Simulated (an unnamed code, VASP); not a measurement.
# Cross-check of TiO2 between VASP and the unnamed code, part 3 of 3

Wanted: the spread between two codes on one cell, functional and k mesh. The cell is taken from a series of runs on this material, whose earlier steps may have relaxed, scaled, displaced or heated it; both programs get it as it stands.

VASP 6.6.1 and the unnamed code.

So far: VASP: zone-centre phonons, PBE, pair 1; the unnamed code: zone-centre phonons, PBE, pair 1; Side by side; the unnamed code: zone-centre phonons, PBE, pair 2; VASP: zone-centre phonons, PBE, pair 2; Comparison.

### 8. The unnamed code: zone-centre phonons, PBE, pair 3

Level of this step: the unnamed code beside VASP: Kohn-Sham DFT, plane waves, PBE (unnamed code).

Second derivatives magnify differences that forces hide, and they need a tight electronic threshold.

The cell is taken from a series of runs on this material, whose earlier steps may have relaxed, scaled, displaced or heated it; both programs get it as it stands.

Input file input.yaml:

```yaml
crystal:
  lattice:
    - [2.9392833689, 0.0, 0.0]
    - [-1.4696416844, 2.5454940664, 0.0]
    - [0.0, 0.0, 28.7]
  atoms:
    - { symbol: Ti, position: [0.3333333333, 0.6666666667, 0.3484320557] }
    - { symbol: O, position: [0.6666666667, 0.3333333333, 0.3874452202] }
    - { symbol: O, position: [0.6666666667, 0.3333333333, 0.3094188913] }
  periodic: [true, true, false]
kpoints:
  mp_grid: { grid: [12, 12, 1] }
hamiltonian:
  xc: pbe
  pseudopotentials: { kind: paw, paw: { folder: soft_1 } }
scf:
  occupations: { method: fixed }
output:
  eigenvalues: true
phonons:
  method: dfpt
```

Run with:

```
$ dft run input.yaml --threads 4 --pin off --max-ram 16384MiB --backend cpu --events-out ev --progress --plain --runs-dir out
```

Numbers of over 12 decimals in the logs are rounded to 6 here.

Output:

```text
[...]
Crystal: 3 atoms, lattice volume = 214.731 Å³
Basis set: ecut = 420 eV, 4127 PW (Γ), exchange–correlation on 40×40×384 points (8 copies of the dense FFT grid, shifted against one another)
Bands: 16, of which v1, the nominal top of the filled ones, is band 12 counted from 1 (11 counted from 0)
Symmetry: 12 space group operations
[...]
k-point 2: bands = [... 8 lower, -11.1055, -10.5456, -10.4139, -8.4108, -6.1333, -4.6005, -4.5036, -4.1980]
  k-point 42: bands = [... 8 lower, -11.4535, -10.7375, -10.4138, -8.5772, -7.3011, -5.2244, -4.1248, -4.1177]
[...]
ASR residual: 1.079e-4 → 0.000e0 eV/Å²; symmetrization residual: 4.064e-6 eV/Å²
[...]
ASR residual per site (eV/Å²): 1.02e-4 1.08e-4 2.61e-5
  Γ frequencies (cm⁻¹): -336.16 -336.16 0.00 0.00 0.00 372.64 372.64 567.47 712.62
[...]
[key lines of the parts left out:]
SCF converged after 16 iterations
Free energy (F): -3636.925272 eV
Fermi energy:    -8.380450 eV
```

The job ended after 48 s (4 threads of Arm Neoverse N1, shared host; peak memory 0.86 GiB).

### 9. VASP: zone-centre phonons, PBE, pair 3

The same cell, functional and mesh now go to VASP, with its own data sets.

Input file INCAR:

```
SYSTEM = TiO2
PREC = Accurate
ENCUT = 600
EDIFF = 1E-08
NELM = 120
ISMEAR = 0
SIGMA = 0.01
LREAL = .FALSE.
ALGO = Normal
GGA = PE
NBANDS = 18
LASPH = .TRUE.
LORBIT = 11
LWAVE = .FALSE.
LCHARG = .FALSE.
ISIF = 2
IBRION = 8
GGA_COMPAT = .FALSE.
EFERMI = MIDGAP
NELMDL = -8
KPAR = 2
```

Input file POSCAR:

```
TiO2
1.0
    2.9392833689      0.0000000000      0.0000000000
   -1.4696416844      2.5454940664      0.0000000000
    0.0000000000      0.0000000000     28.7000000000
Ti O
1 2
Direct
    0.3333333333      0.6666666667      0.3484320557
    0.6666666666      0.3333333334      0.3874452201
    0.6666666666      0.3333333334      0.3094188912
```

Input file KPOINTS:

```
Automatic mesh
0
Gamma
12 12 1
0 0 0
```

Potentials, in the order of the species: Ti_sv and O (PBE family, release 64).

Run with:

```
$ mpirun -np 2 vasp_std
```

Output:

```text
[... set-up lines as in an earlier step ...]
 entering main loop
       N       E                     dE             d eps       ncg     rms          rms(c)
DAV:   1     0.236134239746E+03    0.23613E+03   -0.12207E+04   836   0.117E+03
DAV:   2     0.723739463775E+01   -0.22890E+03   -0.22091E+03   902   0.300E+02
DAV:   3    -0.319177600414E+02   -0.39155E+02   -0.38980E+02  1042   0.126E+02
DAV:   4    -0.335621729573E+02   -0.16444E+01   -0.16412E+01   986   0.256E+01
[...]
DAV:  30    -0.251079347402E+02   -0.43698E-07   -0.81109E-10   442   0.272E-04    0.389E-05
DAV:  31    -0.251079347581E+02   -0.17832E-07   -0.14768E-11   462   0.115E-04    0.164E-05
DAV:  32    -0.251079347645E+02   -0.64692E-08    0.10315E-10   446   0.937E-05
   1 F= -.25107935E+02 E0= -.25107935E+02  d E =0.000000E+00
 Linear response reoptimize wavefunctions to high precision
DAV:   1    -0.251079347696E+02   -0.50322E-08    0.19822E-10   480   0.522E-05
DAV:   2    -0.251079347695E+02    0.85493E-10    0.22100E-10   436   0.208E-05
 Linear response DOF=           4
 Linear response progress:
[...]
RMM:  15    -0.358143896847E+00    0.33217E-07   -0.16966E-07  6799   0.204E-04    0.853E-06
RMM:  16    -0.358143873163E+00    0.23683E-07   -0.73442E-08  6754   0.123E-04    0.161E-06
RMM:  17    -0.358143866090E+00    0.70736E-08   -0.61339E-08  6771   0.708E-05    0.274E-06
 first order change of Fermi-energy  -0.98608E-04
 force on displaced ion       2 direction 1 :   0.778   0.010   0.002
 Linear response progress:
  Degree of freedom:   4/  4
       N       E                     dE             d eps       ncg     rms          rms(c)
RMM:   1    -0.421732679051E+00   -0.42173E+00    0.12733E-01  1461   0.376E+00
RMM:   2    -0.405384881577E+00    0.16348E-01   -0.15580E-02  1322   0.893E-01    0.262E-01
RMM:   3    -0.406336231465E+00   -0.95135E-03   -0.21282E-03  1330   0.290E-01    0.155E-01
RMM:   4    -0.407016559732E+00   -0.68033E-03   -0.13581E-03  1282   0.263E-01    0.139E-01
[...]
RMM:  23    -0.407226019335E+00    0.37108E-08    0.22236E-07  1600   0.259E-05    0.277E-06
RMM:  24    -0.407226007442E+00    0.11893E-07    0.12401E-07  1455   0.208E-05    0.139E-06
RMM:  25    -0.407226003161E+00    0.42805E-08    0.89389E-08  1509   0.119E-05    0.169E-06
 first order change of Fermi-energy  -0.21694E+01
 force on displaced ion       2 direction 3 :  -0.000   0.000 -20.659
 Linear response finished
```

From OUTCAR (step 9):

```text
  Total       -1.9973164     -1.9973164      0.0574751     -0.0000000     -0.0000000     -0.0000000
  in kB      -14.9025986    -14.9025986      0.4288395     -0.0000000     -0.0000000     -0.0000000
  external PRESSURE =      -9.7921193 kB  Pullay stress =       0.0000000 kB

 POSITION                                       TOTAL-FORCE (eV/Angst)
 -----------------------------------------------------------------------------------
     -0.00000      1.69700     10.00000         0.000000     -0.000000      0.000000
      1.46964      0.84850     11.11968        -0.000000      0.000000      0.061686
      1.46964      0.84850      8.88032        -0.000000     -0.000000     -0.061686
 -----------------------------------------------------------------------------------
    total drift:                                0.000001     -0.000001      0.000036

[... 2 further parts left out ...]
```

### 10. Differences

The two programs side by side:

| quantity | unnamed code | VASP | difference |
| --- | --- | --- | --- |
| optical mode 1 to 2 (imaginary, printed as negative) (cm⁻¹) | -336.2 | -334.9 | -1.3 |
| optical mode 3 to 4 (cm⁻¹) | 372.6 | 378.2 | -1.47 % |
| optical mode 5 (cm⁻¹) | 567.5 | 569.0 | -0.26 % |
| optical mode 6 (cm⁻¹) | 712.6 | 712.8 | -0.03 % |

Modes are paired by rising frequency, not by their patterns, so a pair may set unlike modes beside each other; they are those without the splitting of longitudinal modes. Where the cell holds vacuum, a pressure given here is an average over it and none of the material.

### 11. Outcome

```json
{
 "r.m.s. difference of the optical zone-centre modes, each program's sorted by frequency (zone-centre phonons, PBE, pair 1)": "3.5 cm⁻¹",
 "difference in optical mode 4 (zone-centre phonons, PBE, pair 1)": "-1.5 %",
 "r.m.s. difference of the optical zone-centre modes, each program's sorted by frequency (zone-centre phonons, PBE, pair 2)": "3.5 cm⁻¹",
 "difference in optical mode 3 (zone-centre phonons, PBE, pair 2)": "-1.5 %",
 "r.m.s. difference of the optical zone-centre modes, each program's sorted by frequency (zone-centre phonons, PBE, pair 3)": "3.4 cm⁻¹",
 "difference in optical mode 3 to 4 (zone-centre phonons, PBE, pair 3)": "-1.5 %"
}
```

What this shows: The r.m.s. difference of the optical zone-centre modes, each program's sorted by frequency is 3.5 cm⁻¹ (zone-centre phonons, PBE, pair 1). Among the rows given in per cent, the largest difference of the zone-centre phonons, PBE, pair 1 pair is in optical mode 4, -1.5 %. Among the rows given in per cent, the largest difference of the zone-centre phonons, PBE, pair 2 pair is in optical mode 3, -1.5 %. Among the rows given in per cent, the largest difference of the zone-centre phonons, PBE, pair 3 pair is in optical mode 3 to 4, -1.5 %. How closely two codes agree says nothing of how well the functional describes the real material.

[Lines on the potential files, build, host, timing and source positions are cut from VASP's logs without a mark.]

[Logs are printed without paths, hosts, clocks, repeated set-up lines and the standing remarks that a program may print on its own settings, such as how far it seeks lower states.]

[Hosts, paths, dates, database ids (printed as entryN), source tags and the programs' standing remarks are cut or masked in the printed files.]

[VASP runs that did not converge can be left out without a line of their own.]
